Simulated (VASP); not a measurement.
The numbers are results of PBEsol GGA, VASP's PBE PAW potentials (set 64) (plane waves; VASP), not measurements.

VASP input:

### KPOINTS
```
Regular mesh
0
gamma
6 6 6
0 0 0
```

POSCAR:
```
SrTe
1
    0.0000000000     3.3072879435     3.3072879435
    3.3072879435     0.0000000000     3.3072879435
    3.3072879435     3.3072879435    -0.0000000000
Sr Te
1 1
Direct
  0.0000000000   0.0000000000   0.0000000000
  0.5000000000   0.5000000000   0.5000000000
```

**INCAR**
```
EDIFF = 1E-6
PREC = Accurate
ISIF = 3
LMAXMIX = 4   ! l cut-off of mixed one-centre charges
GGA = PS   ! PBEsol
NELM = 100   ! most electronic steps
EDIFFG = -0.01
LCHARG = F
LWAVE = F
IBRION = 2
SIGMA = 0.05   ! width (eV)
SYSTEM = SrTe
NSW = 60   ! most ionic steps
ISMEAR = 0
LASPH = T   ! aspherical one-centre terms
ALGO = Normal
LREAL = F   ! projection in real space or not
ENCUT = 400
```

POTCAR, in this order: Sr_sv Te (PBE.64 set). Program: vasp_std.

The run wrote:

**OUTCAR**
```
 ion  position               nearest neighbor table
   1  0.000  0.000  0.000-   2 3.31   2 3.31   2 3.31   2 3.31   2 3.31   2 3.31
   2  0.500  0.500  0.500-   1 3.31   1 3.31   1 3.31   1 3.31   1 3.31   1 3.31
  LATTYP: Found a face centered cubic cell.
 ALAT       =     6.6145758870
 Subroutine PRICEL returns:
 Original cell was already a primitive cell.
 Subroutine GETGRP returns: Found 48 space group operations
The static configuration has the point symmetry O_h .
The dynamic configuration has the point symmetry O_h .
 Subroutine INISYM returns: Found 48 space group operations
 Subroutine IBZKPT returns following result:
 Found     16 irreducible k-points:

 Following reciprocal coordinates:
            Coordinates               Weight
  0.000000  0.000000  0.000000      1.000000
  0.166667  0.000000  0.000000      8.000000
  0.333333  0.000000  0.000000      8.000000
  0.500000  0.000000  0.000000      4.000000
  0.166667  0.166667  0.000000      6.000000
  0.333333  0.166667  0.000000     24.000000
  0.500000  0.166667  0.000000     24.000000
 -0.333333  0.166667  0.000000     24.000000
 -0.166667  0.166667  0.000000     12.000000
  0.333333  0.333333  0.000000      6.000000
  0.500000  0.333333  0.000000     24.000000
 -0.333333  0.333333  0.000000     12.000000
  0.500000  0.500000  0.000000      3.000000
  0.500000  0.333333  0.166667     24.000000
 -0.333333  0.333333  0.166667     24.000000
 -0.333333  0.500000  0.166667     12.000000
   k-points           NKPTS =     16   k-points in BZ     NKDIM =     16   number of bands    NBANDS=     12
   number of dos      NEDOS =    301   number of ions     NIONS =      2
   total plane-waves  NPLWV =  32768
   dimension x,y,z NGX =    32 NGY =   32 NGZ =   32
   dimension x,y,z NGXF=    64 NGYF=   64 NGZF=   64
   ions per type =               1   1
   PREC   = accura    normal or accurate (medium, high low for compatibility)
   ISTART =      0    job   : 0-new  1-cont  2-samecut
...
```

File OSZICAR:
```
       N       E                     dE             d eps       ncg     rms          rms(c)
DAV:   1     0.596678696066E+02    0.59668E+02   -0.60540E+03   384   0.949E+02
DAV:   2    -0.521070375911E+01   -0.64879E+02   -0.61843E+02   456   0.185E+02
DAV:   3    -0.880409119485E+01   -0.35934E+01   -0.35765E+01   576   0.395E+01
DAV:   4    -0.894028080924E+01   -0.13619E+00   -0.13609E+00   572   0.709E+00
DAV:   5    -0.894213708444E+01   -0.18563E-02   -0.18562E-02   528   0.934E-01    0.166E+01
DAV:   6    -0.884072149068E+01    0.10142E+00   -0.17222E-01   472   0.243E+00    0.992E+00
DAV:   7    -0.883328022253E+01    0.74413E-02   -0.18658E-01   520   0.287E+00    0.847E-01
DAV:   8    -0.883154537486E+01    0.17348E-02   -0.24667E-02   464   0.793E-01    0.278E-01
DAV:   9    -0.883169479592E+01   -0.14942E-03   -0.87235E-04   496   0.239E-01    0.985E-02
DAV:  10    -0.883177302211E+01   -0.78226E-04   -0.87273E-05   496   0.670E-02    0.190E-02
DAV:  11    -0.883177950434E+01   -0.64822E-05   -0.81132E-06   520   0.213E-02    0.205E-02
DAV:  12    -0.883177952663E+01   -0.22287E-07   -0.56322E-07   328   0.578E-03
   1 F= -.88317795E+01 E0= -.88317795E+01  d E =-.883178E+01
```

### OUTCAR
```
------------------------ aborting loop because EDIFF is reached ----------------------------------------
  FORCE on cell =-STRESS in cart. coord.  units (eV):
  Direction    XX          YY          ZZ          XY          YZ          ZX
  --------------------------------------------------------------------------------------
  Total        0.0006011      0.0006011      0.0006011      0.0000000      0.0000000     -0.0000000
  in kB        0.0133103      0.0133103      0.0133103      0.0000000      0.0000000     -0.0000000
  external PRESSURE =       0.0133103 kB  Pullay stress =       0.0000000 kB
  volume of cell :       72.35
      direct lattice vectors                 reciprocal lattice vectors
     0.000000000  3.307287943  3.307287943    -0.151181273  0.151181273  0.151181273
     3.307287943  0.000000000  3.307287943     0.151181273 -0.151181273  0.151181273
     3.307287943  3.307287943  0.000000000     0.151181273  0.151181273 -0.151181273
 POSITION                                       TOTAL-FORCE (eV/Angst)
 -----------------------------------------------------------------------------------
      0.00000      0.00000      0.00000         0.000000      0.000000     -0.000000
      3.30729      3.30729      3.30729         0.000000      0.000000      0.000000
 -----------------------------------------------------------------------------------
    total drift:                                0.000000     -0.000000     -0.000000
  FREE ENERGIE OF THE ION-ELECTRON SYSTEM (eV)
  ---------------------------------------------------
  free  energy   TOTEN  =        -8.8317795266 eV

  energy  without entropy=       -8.8317795266  energy(sigma->0) =       -8.83177953

 reached required accuracy - stopping structural energy minimisation
```
(Selected blocks of OUTCAR.)

OUTCAR:
```
 val. band max:        2.8890005550   @ k =   0.0000   0.0000   0.0000

 cond. band min:       4.4389185671   @ k =   0.5000   0.5000   0.0000


 Fermi energy:         3.2156045343

 k-point     1 :       0.0000    0.0000    0.0000
  band No.  band energies     occupation
      1     -31.6379      2.00000
      2     -13.6541      2.00000
      3     -13.6541      2.00000
      4     -13.6541      2.00000
      5      -7.1956      2.00000
      6       2.8890      2.00000
      7       2.8890      2.00000
      8       2.8890      2.00000
      9       5.6816      0.00000
     10       6.0764      0.00000
     11       6.0764      0.00000
     12       6.0764      0.00000

 k-point     2 :       0.1667    0.0000    0.0000
  band No.  band energies     occupation
      1     -31.6366      2.00000
      2     -13.6919      2.00000
      3     -13.6556      2.00000
      4     -13.6556      2.00000
      5      -7.0367      2.00000
      6       1.8011      2.00000
      7       2.5005      2.00000
      8       2.5005      2.00000
      9       5.9516      0.00000
     10       6.4429      0.00000
     11       6.4429      0.00000
     12       7.1038      0.00000

 k-point     3 :       0.3333    0.0000    0.0000
  band No.  band energies     occupation
      1     -31.6341      2.00000
      2     -13.7652      2.00000
      3     -13.6588      2.00000
      4     -13.6588      2.00000
      5      -6.6933      2.00000
      6       0.4630      2.00000
      7       1.9418      2.00000
      8       1.9418      2.00000
      9       6.2076      0.00000
     10       7.3453      0.00000
     11       7.3453      0.00000
     12       8.5525      0.00000

 k-point     4 :       0.5000    0.0000    0.0000
  band No.  band energies     occupation
      1     -31.6329      2.00000
      2     -13.8006      2.00000
      3     -13.6603      2.00000
      4     -13.6603      2.00000
      5      -6.5046      2.00000
      6      -0.0737      2.00000
...
```

Unless said otherwise, spin-orbit coupling is left out, though it shifts the bands of the heavy elements here.

The compound is SrTe in the rock salt structure. It was relaxed first. The start is the result of an earlier pass.
